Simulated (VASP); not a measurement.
# CsBr: screened Coulomb integrals of an active space by constrained RPA

CsBr, molecule in box, 2 atoms in the cell.

| Functional | Screened Coulomb integral, mean over all pairs of target states (eV) | Bare Coulomb integral, mean over all pairs (eV) | Time (s) |
|---|---|---|---|
| LDA | 3.65 | 8.37 | 16 |
| PBE | 3.49 | 8.36 | 21 |
| r2SCAN | 4.74 | 8.40 | 42 |
| PBE0 | 5.30 | 8.36 | 30 |
| HSE06 | 4.78 | 8.37 | 52 |

Limits: states of equal energy are mixed arbitrarily, so only means over all pairs are fixed, not single integrals; state 3 reaches far out, so the box's size bears on the integrals with it; the molecule sits in a small periodic box, and no larger one was tried.

## Input of the first row

INCAR.step1:
```
  ENCUT = 350
  PREC = Accurate
  ISMEAR = -1
  SIGMA = 0.02
  LASPH = T
  EDIFF = 1E-7
  GGA = CA
  ALGO = Normal
  NELM = 150
  LWAVE = T
  LCHARG = F
```

INCAR.step2, as INCAR.step1 but for:
```
- ALGO = Normal
- NELM = 150
+ ALGO = Exact
+ NELM = 1
+ NBANDS = 128
+ LOPTICS = T
```

INCAR.step3:
```
  ENCUT = 350
  PREC = Accurate
  ISMEAR = -1
  SIGMA = 0.02
  LASPH = T
  GGA = CA
  ALGO = CRPA
  NBANDS = 128
  ENCUTGW = 90
  PRECFOCK = Fast
  LOCALIZED_BASIS = BLOCH
  LWAVE = F
  LCHARG = F
  NCRPA_BANDS = 7 8 9
  NTARGET_STATES = 7 8 9
```

KPOINTS:
```
k-points
0
Gamma
  1 1 1
```

POSCAR:
```
CsBr
1.0
    5.0000000000      0.0000000000      0.0000000000
    0.0000000000      5.0000000000      0.0000000000
    0.0000000000      0.0000000000      8.0700000000
Br Cs
1 1
Direct
    0.5000000000      0.5000000000      0.3096498800
    0.5000000000      0.5000000000      0.6903501200
```

Commands (each step's output is kept before the next begins):
```
cat potpaw_LDA.64/Br_GW/POTCAR potpaw_LDA.64/Cs_sv_GW/POTCAR > POTCAR
cp INCAR.step1 INCAR
mpirun -np 4 vasp_std > vasp.out
cp INCAR.step2 INCAR
mpirun -np 4 vasp_std > vasp.out
cp INCAR.step3 INCAR
mpirun -np 4 vasp_std > vasp.out
```

Changes of the last row against the first:
```
(all steps)
- GGA = CA
+ GGA = PE
+ LHFCALC = True
+ HFSCREEN = 0.2
- cat potpaw_LDA.64/Br_GW/POTCAR potpaw_LDA.64/Cs_sv_GW/POTCAR > POTCAR
+ cat potpaw_PBE.64/Br_GW/POTCAR potpaw_PBE.64/Cs_sv_GW/POTCAR > POTCAR
```

VASP 6.6.1 took 16 s on 4 cores (Intel Xeon Platinum 8559C (Emerald Rapids)), a shared host.
